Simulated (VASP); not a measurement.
The input files of a VASP run:

POSCAR:
```
Be
1
    1.1450000000    -1.9831980000     0.0000000000
    1.1450000000     1.9831980000     0.0000000000
    0.0000000000     0.0000000000     3.5800000000
Be
2
Direct
  0.3731288445   0.7316746489   0.2500000000
  0.6666670000   0.3333330000   0.7500000000
```

**INCAR**
```
SYSTEM = Be
PREC = Accurate
ENCUT = 400
EDIFF = 1E-3
NELM = 100
ALGO = Normal
LREAL = .FALSE.
LASPH = .TRUE.
ISMEAR = 1
SIGMA = 0.1
GGA = PE
LWAVE = .FALSE.
LCHARG = .FALSE.
ISIF = 3
IBRION = 2
NSW = 40
EDIFFG = -0.001
```

File KPOINTS:
```
Automatic mesh
0
Gamma
14 14 8
0 0 0
```

POTCAR, in this order: Be (PBE.64 set). Program: vasp_std.

Question: One choice in this input is risky. Which, and does it do harm here?

Answer: The risk: EDIFF is too loose for the force threshold. Here it does no harm: the run (PBE GGA, plane waves, VASP's PBE PAW potentials (set 64)) converges to the same energy and pressure as with the safe setting.
### OSZICAR
```
...
       N       E                     dE             d eps       ncg     rms          rms(c)
DAV:   1    -0.752205718170E+01   -0.10860E-04   -0.35800E-04  8322   0.137E-01    0.452E-03
DAV:   2    -0.752205734373E+01   -0.16203E-06   -0.14174E-06  3672   0.114E-02
  11 F= -.75220573E+01 E0= -.75220099E+01  d E =-.498488E-04
       N       E                     dE             d eps       ncg     rms          rms(c)
DAV:   1    -0.752207565560E+01   -0.18474E-04   -0.43415E-04  7344   0.153E-01    0.389E-03
DAV:   2    -0.752207544033E+01    0.21527E-06   -0.17234E-06  3924   0.131E-02
  12 F= -.75220754E+01 E0= -.75220191E+01  d E =-.180966E-04
       N       E                     dE             d eps       ncg     rms          rms(c)
DAV:   1    -0.752207689244E+01   -0.12368E-05   -0.84984E-05  7032   0.680E-02    0.180E-03
DAV:   2    -0.752207680017E+01    0.92265E-07   -0.50503E-07  3186   0.716E-03
  13 F= -.75220768E+01 E0= -.75220166E+01  d E =-.194564E-04
       N       E                     dE             d eps       ncg     rms          rms(c)
DAV:   1    -0.752208138327E+01   -0.44908E-05   -0.18200E-04  7374   0.956E-02    0.234E-03
DAV:   2    -0.752208135644E+01    0.26823E-07   -0.62021E-07  3348   0.796E-03
  14 F= -.75220814E+01 E0= -.75220178E+01  d E =-.455627E-05
       N       E                     dE             d eps       ncg     rms          rms(c)
DAV:   1    -0.752208151244E+01   -0.12917E-06   -0.18024E-05  3618   0.303E-02    0.781E-04
DAV:   2    -0.752208151462E+01   -0.21802E-08   -0.25882E-07  3096   0.593E-03
  15 F= -.75220815E+01 E0= -.75220170E+01  d E =-.471444E-05
       N       E                     dE             d eps       ncg     rms          rms(c)
DAV:   1    -0.752208342684E+01   -0.19144E-05   -0.83626E-05  7422   0.659E-02    0.214E-03
DAV:   2    -0.752208357333E+01   -0.14649E-06   -0.51103E-07  3186   0.724E-03
  16 F= -.75220836E+01 E0= -.75220156E+01  d E =-.205871E-05
       N       E                     dE             d eps       ncg     rms          rms(c)
DAV:   1    -0.752208377233E+01   -0.34550E-06   -0.14970E-07  3012   0.352E-03    0.139E-04
DAV:   2    -0.752208378770E+01   -0.15369E-07   -0.70168E-09  3000   0.116E-03
  17 F= -.75220838E+01 E0= -.75220157E+01  d E =-.227309E-05
       N       E                     dE             d eps       ncg     rms          rms(c)
DAV:   1    -0.752208481700E+01   -0.10447E-05   -0.38800E-05  4974   0.391E-02    0.187E-03
DAV:   2    -0.752208479657E+01    0.20430E-07   -0.46571E-07  3126   0.811E-03
  18 F= -.75220848E+01 E0= -.75220138E+01  d E =-.100887E-05
       N       E                     dE             d eps       ncg     rms          rms(c)
DAV:   1    -0.752208479135E+01    0.25654E-07   -0.18210E-06  3024   0.941E-03    0.436E-04
DAV:   2    -0.752208478595E+01    0.53971E-08   -0.40218E-08  3000   0.267E-03
  19 F= -.75220848E+01 E0= -.75220132E+01  d E =-.998246E-06
       N       E                     dE             d eps       ncg     rms          rms(c)
DAV:   1    -0.752208512860E+01   -0.33726E-06   -0.18061E-05  3792   0.306E-02    0.109E-03
DAV:   2    -0.752208505779E+01    0.70808E-07   -0.33496E-07  3090   0.796E-03
  20 F= -.75220851E+01 E0= -.75220124E+01  d E =-.271845E-06
```

The compound is Be in the hcp structure. In the starting cell atoms are displaced from their ideal sites.
